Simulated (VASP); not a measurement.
Consider the following.

```xyz
4
Lattice="4.1064 0.0000 0.0000 0.0000 4.1064 0.0000 0.0000 0.0000 4.1064" Properties=species:S:1:pos:R:3 pbc="T T T"
Sc     0.0000     0.0000     0.0000
Al     0.0500     2.0532     2.0532
Al     2.0532     0.0000     2.0532
Al     2.0532     2.0532     0.0000
```

Method: PBE GGA, VASP's PBE PAW potentials (set 64) (plane waves; VASP). Run with 480 eV cut-off, 8×8×8 Γ-centred mesh, first-order Methfessel-Paxton smearing of 0.10 eV, potentials Sc_sv Al.

**Question.** Which forces act on the atoms, in eV/Å?

**Answer.** 
| atom | Fx | Fy | Fz |
|---|---|---|---|
| Sc1 | 0.049 | 0.000 | 0.000 |
| Al2 | -0.227 | 0.000 | 0.000 |
| Al3 | 0.089 | 0.000 | 0.000 |
| Al4 | 0.089 | 0.000 | 0.000 |

**Question.** Give the stress tensor in GPa (positive for a compressed cell).

**Answer.** 
```
0.05  0.00  0.00
0.00  0.03  0.00
0.00  0.00  0.03
```
The pressure is its mean diagonal, 0.04 GPa.

The compound is Al3Sc in the L1_2 structure. This cell was strained or had an atom moved on purpose.
